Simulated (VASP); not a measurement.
# PbAu2 in VASP: single point with r2SCAN

Aim: the single point of PbAu2 with r2SCAN.

All numbers are computed with VASP 6.6.1; they aren't measurements. Logs are shortened: lines on timing, memory, paths and dates and some standing lists are left out, and cuts for length are marked.

### Step 1. The cell of the first run

The typed cell holds 3 atoms: a = 3.838 Å, b = 3.838 Å, c = 5.669 Å, α = 90.00°, β = 90.00°, γ = 120.00°.

### Step 2. Single point, r2SCAN

POSCAR reads:

```
PbAu2
1.0
    3.8381840000      0.0000000000      0.0000000000
   -1.9190920000      3.3239680000      0.0000000000
    0.0000000000      0.0000000000      5.6694750000
Pb Au
1 2
Direct
    0.0000000000      0.0000000000      0.0000000000
    0.3333000000      0.6667000000      0.2000000000
    0.6667000000      0.3333000000      0.8000000000
```

INCAR.step1 reads:

```
PREC = Accurate
ENCUT = 520
ISMEAR = -1
SIGMA = 0.1
LREAL = False
LASPH = True
NELM = 60
NBANDS = 25
GGA = PE
ALGO = Normal
EDIFF = 1E-4
LWAVE = True
LCHARG = False
```

INCAR.step2 reads:

```
PREC = Accurate
ENCUT = 520
EDIFF = 1E-7
ISMEAR = -1
SIGMA = 0.1
LREAL = False
LASPH = True
NELM = 60
ALGO = Normal
ISIF = 2
LWAVE = False
LCHARG = False
METAGGA = R2SCAN
LMIXTAU = True
NBANDS = 25
ISTART = 1
```

KPOINTS reads:

```
regular mesh
0
Gamma
  10 10 6
```

Potentials or basis: VASP PAW PBE potentials, release 64 (Pb_d, Au).

Run with:

```sh
cat potpaw_PBE.64/Pb_d/POTCAR potpaw_PBE.64/Au/POTCAR > POTCAR
cp INCAR.step1 INCAR
mpirun -np 1 vasp_std > vasp.out
cp INCAR.step2 INCAR
mpirun -np 1 vasp_std > vasp.out
```

OUTCAR:

```text
PREC = Accurate
   ENCUT = 520
   EDIFF = 1E-7
   ISMEAR = -1
   LREAL = False
   LASPH = True
   NELM = 60
   ISIF = 2
   METAGGA = R2SCAN
   ISTART = 1

 ion  position               nearest neighbor table
   1  0.000  0.000  0.000-   2 2.49   3 2.49   3 2.49   2 2.49   3 2.49   2 2.49
   2  0.333  0.667  0.200-   1 2.49   1 2.49   1 2.49   3 3.17   3 3.17   3 3.17
   3  0.667  0.333  0.800-   1 2.49   1 2.49   1 2.49   2 3.17   2 3.17   2 3.17

  LATTYP: Found a hexagonal cell.
 ALAT       =     3.8381840000
 C/A-ratio  =     1.4771243380

  Lattice vectors:

 A1 = (   3.8381840000,   0.0000000000,   0.0000000000)
 A2 = (  -1.9190920000,   3.3239680000,   0.0000000000)
 A3 = (   0.0000000000,   0.0000000000,   5.6694750000)

Analysis of symmetry for initial positions (statically):
=====================================================================
 Subroutine PRICEL returns:
 Original cell was already a primitive cell.

 Routine SETGRP: Setting up the symmetry group for a
 hexagonal supercell.

 Subroutine GETGRP returns: Found  4 space group operations
 (whereof  4 operations were pure point group operations)
 out of a pool of 24 trial point group operations.

The static configuration has the point symmetry C_2h.

Analysis of symmetry for dynamics (positions and initial velocities):
=====================================================================
 Subroutine PRICEL returns:
 Original cell was already a primitive cell.

 Routine SETGRP: Setting up the symmetry group for a
 hexagonal supercell.

 Subroutine GETGRP returns: Found  4 space group operations
 (whereof  4 operations were pure point group operations)
 out of a pool of 24 trial point group operations.

The dynamic configuration has the point symmetry C_2h.

 Subroutine INISYM returns: Found  4 space group operations
 (whereof  4 operations are pure point group operations),
 and found     1 'primitive' translations

----------------------------------------------------------------------------------------

                                     Primitive cell

  volume of cell :      72.3312

  direct lattice vectors                    reciprocal lattice vectors
     3.838184000  0.000000000  0.000000000     0.260539880  0.150422627  0.000000000
    -1.919092000  3.323968000  0.000000000     0.000000000  0.300845255  0.000000000
     0.000000000  0.000000000  5.669475000     0.000000000  0.000000000  0.176383175

  length of vectors
     3.838184000  3.838186729  5.669475000     0.300845469  0.300845255  0.176383175

  position of ions in fractional coordinates (direct lattice)
     0.000000000  0.000000000  0.000000000
     0.333300000  0.666700000  0.200000000
     0.666700000  0.333300000  0.800000000

  ion indices of the primitive-cell ions
   primitive index   ion index
                 1           1
                 2           2
                 3           3

----------------------------------------------------------------------------------------

 KPOINTS: regular mesh

Automatic generation of k-mesh.
 Grid dimensions read from file:
 generate k-points for:   10   10    6

 Generating k-lattice:

  Cartesian coordinates                     Fractional coordinates (reciprocal lattice)
     0.026053988  0.015042263  0.000000000     0.100000000  0.000000000  0.000000000
     0.000000000  0.030084525  0.000000000     0.000000000  0.100000000  0.000000000
     0.000000000  0.000000000  0.029397196     0.000000000  0.000000000  0.166666667

  Length of vectors
     0.030084547  0.030084525  0.029397196

  Shift w.r.t. Gamma in fractional coordinates (k-lattice)
     0.000000000  0.000000000  0.000000000

 Subroutine IBZKPT returns following result:
 ===========================================

 Found    172 irreducible k-points:

 Following reciprocal coordinates:
            Coordinates               Weight
  0.000000  0.000000  0.000000      1.000000
  0.100000 -0.000000  0.000000      4.000000
 -0.100000  0.100000  0.000000      2.000000
  0.200000 -0.000000  0.000000      4.000000
 -0.200000  0.200000  0.000000      2.000000
  0.300000  0.000000  0.000000      4.000000
[... 16 lines left out ...]
  0.200000  0.200000  0.000000      2.000000
 -0.200000  0.400000  0.000000      4.000000
 [... further k-points ...]
   k-points           NKPTS =    172   k-points in BZ     NKDIM =    172   number of bands    NBANDS=     25
   number of dos      NEDOS =    301   number of ions     NIONS =      3
   total plane-waves  NPLWV =  37800
   dimension x,y,z NGX =    30 NGY =   30 NGZ =   42
   dimension x,y,z NGXF=    60 NGYF=   60 NGZF=   84
   ions per type =               1   2
   NGX,Y,Z   is equivalent  to a cutoff of  12.99, 12.99, 12.32 a.u.
   NGXF,Y,Z  is equivalent  to a cutoff of  25.99, 25.99, 24.63 a.u.
 SYSTEM =  unknown system
   PREC   = accura    normal or accurate (medium, high low for compatibility)
   ISTART =      1    job   : 0-new  1-cont  2-samecut
   ICHARG =      0    charge: 1-file 2-atom 10-const
   ISPIN  =      1    spin polarized calculation?
   LNONCOLLINEAR =      F non collinear calculations
   LSORBIT =      F    spin-orbit coupling
   LASPH  =      T    aspherical Exc in radial PAW
   ENCUT  =  520.0 eV  38.22 Ry    6.18 a.u.   7.14  7.14 10.54*2*pi/ulx,y,z
   NELM   =     60;   NELMIN=  2; NELMDL=  0     # of ELM steps
   EDIFF  = 0.1E-06   stopping-criterion for ELM
   LREAL  =      F    real-space projection
   EDIFFG = 0.1E-05   stopping-criterion for IOM
   NSW    =      0    number of steps for IOM
   IBRION =     -1    ionic relax: 0-MD 1-quasi-New 2-CG
   NFREE  =      0    steps in history (QN), initial steepest desc. (CG)
   ISIF   =      2    stress and relaxation
   ISYM   =      2    0-nonsym 1-usesym 2-fastsym
   POTIM  = 0.5000    time-step for ionic-motion
   TEBEG  =    0.0;   TEEND  =   0.0 temperature during run
   PSTRESS=    0.0 pullay stress
   NELECT =      36.0000    total number of electrons
   NUPDOWN=      -1.0000    fix difference up-down
   EMIN   =  10.00;   EMAX   =-10.00  energy-range for DOS
   EFERMI =   0.00;   METHOD = LEGACY
   ISMEAR =    -1;   SIGMA  =   0.10  broadening in eV -4-tet -1-fermi 0-gaus
   EFERMI_NEDOS =   21; number of points for ismear=-14 and -15
   IALGO  =     38    algorithm
   IMIX   =      4    mixing-type and parameters
     AMIX     =   0.40;   BMIX     =  1.00
     AMIX_MAG =   1.60;   BMIX_MAG =  1.00
  volume/ion in A,a.u.               =      24.11       162.70
  Fermi-wavevector in a.u.,A,eV,Ry     =   1.297380  2.451693 22.901254  1.683195
  Thomas-Fermi vector in A             =   2.428776
   LORBIT       =      0    0 simple, 1 ext, 2 COOP (PROOUT), +10 PAW based schemes
   METAGGA = R2SCAN    functional components
   LHFCALC =     F    Hartree Fock is set to
   AEXX    =    0.0000 exact exchange contribution
   IVDW    =     0    specifies the selected vdW correction
   LEPSILON=     F    determine dielectric tensor
   LRPA    =     F    only Hartree local field effects (RPA)
 non-spin polarized calculation
  energy-cutoff  :      520.00
  volume of cell :       72.33
 maximum number of plane-waves:      1972
 NGX is ok and might be reduce to    30
   NGX = 15   NGY = 15   NGZ = 21

 number of electron      35.9999996 magnetization

 Free energy of the ion-electron system (eV)
  ---------------------------------------------------
  ext. energy  EPLUGINS =         0.00000000
  ---------------------------------------------------
  free energy    TOTEN  =      -153.11932272 eV

  energy without entropy =     -153.07821574  energy(sigma->0) =     -153.09876923

 E-fermi :   6.9849     XC(G=0): -11.1950

 val. band max:        6.9655103368   @ k =   0.2000  -0.4000   0.3333
 cond. band min:       7.0155055985   @ k =  -0.2000   0.4000   0.0000
 fundamental gap:      0.0499952617
 Fermi energy:         6.9849088989

 k-point     1 :       0.0000    0.0000    0.0000
  band No.  band energies     occupation
      1     -11.7564      2.00000
      2     -11.7561      2.00000
      3     -11.3893      2.00000
      4     -11.3893      2.00000
      5     -11.3516      2.00000
      6      -6.0617      2.00000
[... 17 lines left out ...]
     24      15.6736      0.00000
     25      17.3464      0.00000

 k-point     2 :       0.1000   -0.0000    0.0000
  band No.  band energies     occupation
      1     -11.7564      2.00000
      2     -11.7477      2.00000
      3     -11.3926      2.00000
      4     -11.3783      2.00000
      5     -11.3430      2.00000
      6      -5.9388      2.00000
[... 17 lines left out ...]
     24      15.8771      0.00000
     25      17.9978      0.00000

 k-point     3 :      -0.1000    0.1000    0.0000
  band No.  band energies     occupation
      1     -11.7566      2.00000
      2     -11.7475      2.00000
      3     -11.3927      2.00000
      4     -11.3782      2.00000
      5     -11.3430      2.00000
      6      -5.9387      2.00000
[... 17 lines left out ...]
     24      15.8772      0.00000
     25      17.9991      0.00000

 k-point     4 :       0.2000   -0.0000    0.0000
  band No.  band energies     occupation
      1     -11.7580      2.00000
      2     -11.7257      2.00000
      3     -11.4034      2.00000
      4     -11.3483      2.00000
      5     -11.3173      2.00000
      6      -5.5905      2.00000
[... 17 lines left out ...]
     24      16.4992      0.00000
     25      17.1278      0.00000
[... 477 lines left out ...]
 k-point    22 :       0.5000    0.4000    0.0000
  band No.  band energies     occupation
      1     -11.7587      2.00000
      2     -11.6785      2.00000
      3     -11.4190      2.00000
      4     -11.2763      2.00000
      5     -11.2469      2.00000
      6      -4.4205      2.00000
[... 17 lines left out ...]
     24      14.6110      0.00000
     25      16.5927      0.00000

 k-point    23 :       0.2000    0.2000    0.0000
  band No.  band energies     occupation
      1     -11.7468      2.00000
      2     -11.7025      2.00000
      3     -11.3928      2.00000
      4     -11.3334      2.00000
      5     -11.2588      2.00000
      6      -4.8441      2.00000
[... 17 lines left out ...]
     24      15.2406      0.00000
     25      17.0054      0.00000

 k-point    24 :      -0.2000    0.4000    0.0000
  band No.  band energies     occupation
      1     -11.7470      2.00000
      2     -11.7022      2.00000
      3     -11.3928      2.00000
      4     -11.3333      2.00000
      5     -11.2589      2.00000
      6      -4.8441      2.00000
[... 17 lines left out ...]
     24      15.2411      0.00000
     25      17.0054      0.00000

 [... further k-points ...]
[... 5 lines left out ...]
  --------------------------------------------------------------------------------------
  -------------------------------------------------------------------------------------
  Total       20.1386406     20.1301993     10.0954050     -0.0073434     -0.0037707      0.0065311
  in kB      446.0825803    445.8956014    223.6190814     -0.1626609     -0.0835238      0.1446675
  external PRESSURE =     371.8657544 kB  Pullay stress =       0.0000000 kB

 VOLUME and BASIS-vectors are now :
 -----------------------------------------------------------------------------
  energy-cutoff  :      520.00
  volume of cell :       72.33
      direct lattice vectors                 reciprocal lattice vectors
     3.838184000  0.000000000  0.000000000     0.260539880  0.150422627  0.000000000
    -1.919092000  3.323968000  0.000000000     0.000000000  0.300845255  0.000000000
     0.000000000  0.000000000  5.669475000     0.000000000  0.000000000  0.176383175

 POSITION                                       TOTAL-FORCE (eV/Angst)
 -----------------------------------------------------------------------------------
      0.00000      0.00000      0.00000        -0.000000      0.000000     -0.000000
     -0.00019      2.21609      1.13390         0.002831     -0.001635      5.371158
      1.91928      1.10788      4.53558        -0.002831      0.001635     -5.371158
 -----------------------------------------------------------------------------------
    total drift:                                0.000000      0.000000      0.000000

  FREE ENERGIE OF THE ION-ELECTRON SYSTEM (eV)
  ---------------------------------------------------
  free  energy   TOTEN  =      -153.1193227247 eV

  energy  without entropy=     -153.0782157415  energy(sigma->0) =     -153.09876923
```

It took 11 min on 1 thread of Intel Xeon Platinum 8488C (Sapphire Rapids), shared host; peak memory 0.41 GiB.

What came out:

```yaml
Free_energy: -153.1193 eV
Pressure: 37.2 GPa
Largest_force: 5.371 eV/Å
Band_gap_on_the_k_mesh: zero (bands 18 and 19 overlap by 4.22 eV)
```

Forces in eV/Å, atoms in the order of the input:
```
Pb   0.000  0.000  0.000
Au   0.003 -0.002  5.371
Au  -0.003  0.002 -5.371
```

Stress tensor (GPa, compression positive):
```
44.61 -0.02  0.01
-0.02 44.59 -0.01
 0.01 -0.01 22.36
```

Levels at points of the mesh, in eV from the Fermi level:
```csv
k point,band 15,band 16,band 17,band 18,band 19,band 20,band 21,band 22
"(0.00, 0.00, 0.00)",-4.39,-4.38,-2.34,-1.00,5.82,5.82,5.97,7.95
"(0.50, 0.00, 0.00)",-4.15,-4.01,-3.65,-0.20,0.79,1.42,3.09,5.29
"(0.50, 0.50, 0.00)",-4.15,-4.01,-3.65,-0.20,0.79,1.42,3.09,5.29
"(0.00, 0.00, 0.50)",-4.39,-4.39,-4.14,3.37,4.87,5.60,5.60,6.76
"(0.50, 0.00, 0.50)",-4.32,-3.96,-3.45,-1.14,-0.79,1.93,5.81,6.04
"(0.50, 0.50, 0.50)",-4.32,-3.96,-3.45,-1.14,-0.79,1.93,5.81,6.04
```

Caveat: the stress differs along the axes, from 22 to 45 GPa; the PAW data sets were made with another functional, which shifts forces and pressure a little; spin-orbit coupling is left out, which moves the levels of the heavy elements.

The gap in the log of VASP goes by the Fermi energy; the results here count the filled bands.